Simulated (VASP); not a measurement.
Calculation: AM05 GGA, VASP's PBE PAW potentials (set 64) (plane waves; VASP).

A VASP calculation is set up with these files.

File POSCAR:
```
K2S
1
    0.0000000000     3.7050000000     3.7050000000
    3.7050000000     0.0000000000     3.7050000000
    3.7050000000     3.7050000000     0.0000000000
K S
2 1
Direct
  0.2500000000   0.2500000000   0.2500000000
  0.7500000000   0.7500000000   0.7500000000
  0.0000000000   0.0000000000   0.0000000000
```

**KPOINTS**
```
k-points along high-symmetry lines
15
Line-mode
Reciprocal
  0.000000   0.000000   0.000000 ! GAMMA
  0.500000   0.000000   0.500000 ! X

  0.500000   0.000000   0.500000 ! X
  0.625000   0.250000   0.625000 ! U

  0.375000   0.375000   0.750000 ! K
  0.000000   0.000000   0.000000 ! GAMMA

  0.000000   0.000000   0.000000 ! GAMMA
  0.500000   0.500000   0.500000 ! L

  0.500000   0.500000   0.500000 ! L
  0.500000   0.250000   0.750000 ! W

  0.500000   0.250000   0.750000 ! W
  0.500000   0.000000   0.500000 ! X
```

INCAR:
```
SYSTEM = K2S
PREC = Accurate; ENCUT = 520; LREAL = .FALSE.
LASPH = .TRUE.; ICHARG = 11
EDIFF = 1E-7; NELM = 100; ALGO = Normal
ISMEAR = 0; SIGMA = 0.05
GGA = AM
LWAVE = .FALSE.; LCHARG = .FALSE.; LORBIT = 11
```

POTCAR, in this order: K_sv S (PBE.64 set). Program: vasp_std. Read from the step before: CHGCAR.

Output of the run:

**OSZICAR**
```
       N       E                     dE             d eps       ncg     rms          rms(c)
DAV:   1     0.155244622219E+03    0.15524E+03   -0.11283E+04  2880   0.129E+03
DAV:   2     0.503721709322E+01   -0.15021E+03   -0.14855E+03  2944   0.347E+02
DAV:   3    -0.885486803523E+01   -0.13892E+02   -0.13796E+02  5416   0.794E+01
DAV:   4    -0.925705982907E+01   -0.40219E+00   -0.40210E+00  4080   0.125E+01
DAV:   5    -0.927523622519E+01   -0.18176E-01   -0.18176E-01  4864   0.166E+00
DAV:   6    -0.927538301730E+01   -0.14679E-03   -0.14679E-03  4096   0.197E-01
DAV:   7    -0.927538700061E+01   -0.39833E-05   -0.39833E-05  5032   0.235E-02
DAV:   8    -0.927538707908E+01   -0.78471E-07   -0.78470E-07  4424   0.375E-03
   1 F= -.92753871E+01 E0= -.92753871E+01  d E =-.115537E-11
```

### OUTCAR
```
 val. band max:       -0.3228019834   @ k =   0.5000   0.0000   0.5000

 cond. band min:       2.1480308533   @ k =   0.0000   0.0000   0.0000



 k-point     1 :       0.0000    0.0000    0.0000
  band No.  band energies     occupation
      1     -29.4056      2.00000
      2     -29.3225      2.00000
      3     -13.1052      2.00000
      4     -13.1052      2.00000
      5     -13.1052      2.00000
      6     -12.8677      2.00000
      7     -12.8677      2.00000
      8     -12.8677      2.00000
      9      -9.8794      2.00000
     10      -0.5198      2.00000
     11      -0.5198      2.00000
     12      -0.5198      2.00000
     13       2.1480      0.00000
     14       5.1291      0.00000
     15       5.1291      0.00000
     16       7.1929      0.00000

 k-point     2 :       0.0357    0.0000    0.0357
  band No.  band energies     occupation
      1     -29.4053      2.00000
      2     -29.3228      2.00000
      3     -13.1060      2.00000
      4     -13.1060      2.00000
      5     -13.1015      2.00000
      6     -12.8738      2.00000
      7     -12.8672      2.00000
      8     -12.8672      2.00000
      9      -9.8758      2.00000
     10      -0.5344      2.00000
     11      -0.5172      2.00000
     12      -0.5172      2.00000
     13       2.1858      0.00000
     14       5.1240      0.00000
     15       5.1391      0.00000
     16       7.1830      0.00000

 k-point     3 :       0.0714    0.0000    0.0714
  band No.  band energies     occupation
      1     -29.4042      2.00000
      2     -29.3238      2.00000
      3     -13.1083      2.00000
      4     -13.1083      2.00000
      5     -13.0906      2.00000
      6     -12.8916      2.00000
      7     -12.8659      2.00000
      8     -12.8659      2.00000
      9      -9.8652      2.00000
     10      -0.5752      2.00000
     11      -0.5095      2.00000
     12      -0.5095      2.00000
     13       2.2956      0.00000
     14       5.1051      0.00000
...
```

The density is held fixed in this step, so its total energy and stress have no physical meaning.

The compound is K2S in the antifluorite structure. The cell was not relaxed at this level.
